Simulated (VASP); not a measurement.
Wanted: the native input for a VASP 6.6.1 run.

| Item | Value |
| --- | --- |
| Task | relaxation of cell and atoms |
| Functional | PBE |
| Potentials or basis | VASP PAW PBE potentials, release 64 (Al, P, Si) |
| Cutoff | 600 eV |
| k mesh | 6 × 4 × 1 |
| Occupations | gaussian, width 0.05 eV |
| Spin | no spin polarisation |
| Further INCAR settings | ALGO = Normal; EDIFF = 1e-06; IBRION = 2; EDIFFG = -0.02; NSW = 60; ISIF = 3 |

The structure of AlSi2P (an interface model) lies in POSCAR:

```
AlSi2P
1.0
    3.8492788677      0.0000000000      0.0000000000
    0.0000000000      5.4437023800      0.0000000000
    0.0000000000      0.0000000000     30.9769214090
Al P Si
8 8 16
Direct
    0.0000000000      0.0000000000      0.0000000000
    0.5000000000      0.5000000000      0.0628686020
    0.0000000000      0.0000000000      0.1257372039
    0.5000000000      0.5000000000      0.1886058059
    0.0000000000      0.0000000000      0.2514744079
    0.5000000000      0.5000000000      0.3143430098
    0.0000000000      0.0000000000      0.3772116118
    0.5000000000      0.5000000000      0.4400802138
    0.0000000000      0.2500000000      0.0628686020
    0.5000000000      0.7500000000      0.0000000000
    0.0000000000      0.2500000000      0.1886058059
    0.5000000000      0.7500000000      0.1257372039
    0.0000000000      0.2500000000      0.3143430098
    0.5000000000      0.7500000000      0.2514744079
    0.0000000000      0.2500000000      0.4400802138
    0.5000000000      0.7500000000      0.3772116118
    0.0000000000      0.0000000000      0.5029488158
    0.5000000000      0.5000000000      0.5650802138
    0.0000000000      0.2500000000      0.5650802138
    0.5000000000      0.7500000000      0.5029488158
    0.0000000000      0.0000000000      0.6272116118
    0.5000000000      0.5000000000      0.6893430098
    0.0000000000      0.2500000000      0.6893430098
    0.5000000000      0.7500000000      0.6272116118
    0.0000000000      0.0000000000      0.7514744079
    0.5000000000      0.5000000000      0.8136058059
    0.0000000000      0.2500000000      0.8136058059
    0.5000000000      0.7500000000      0.7514744079
    0.0000000000      0.0000000000      0.8757372039
    0.5000000000      0.5000000000      0.9378686020
    0.0000000000      0.2500000000      0.9378686020
    0.5000000000      0.7500000000      0.8757372039
```

The input as run:

INCAR

```
PREC     = Accurate       # precision mode
ENCUT    = 600            # plane-wave cutoff, eV
EDIFF    = 1E-6           # SCF threshold, eV
ISMEAR   = 0              # smearing method
SIGMA    = 0.05           # smearing width, eV
LREAL    = F              # projectors in reciprocal space
LASPH    = T              # aspherical terms in the spheres
NELM     = 60             # most SCF steps
ALGO     = Normal         # electronic algorithm
ISIF     = 3              # what is computed and relaxed
LWAVE    = F              # write WAVECAR
LCHARG   = F              # write CHGCAR
GGA      = PE             # functional
IBRION   = 2              # ionic algorithm
NSW      = 60             # ionic steps
EDIFFG   = -0.02          # ionic threshold
LATTICE_CONSTRAINTS= .FALSE. .FALSE. .TRUE.
KPAR     = 8
```

KPOINTS

```
regular mesh
0
Gamma
  6 4 1
```

Potentials or basis: VASP PAW PBE potentials, release 64 (Al, P, Si).

Command:

```bash
$ cat potpaw_PBE.64/Al/POTCAR potpaw_PBE.64/P/POTCAR potpaw_PBE.64/Si/POTCAR > POTCAR
$ mpirun -np 8 vasp_std > vasp.out
```

It gave:

| Item | Value |
| --- | --- |
| Relaxed volume | 20.44 Å³/atom |
| Relaxed cell | a = 3.849 Å, b = 5.444 Å, c = 31.212 Å, α = 90.00°, β = 90.00°, γ = 90.00° |
| Space group after relaxing (to 0.05 Å) | Pmn2_1 (No. 31) |
| Energy gained by relaxing | 6.3 meV/atom |
| Ionic steps | 26 |
| Pressure after relaxing | 1.1 GPa |
| Largest force after relaxing | 0.017 eV/Å |
| Band gap on the k mesh | 0.67 eV, direct |

It took 60 min on 8 MPI ranks on Intel(R) Xeon(R) Platinum 8488C (Sapphire Rapids), on a shared host, peak memory 1.2 GiB a rank.
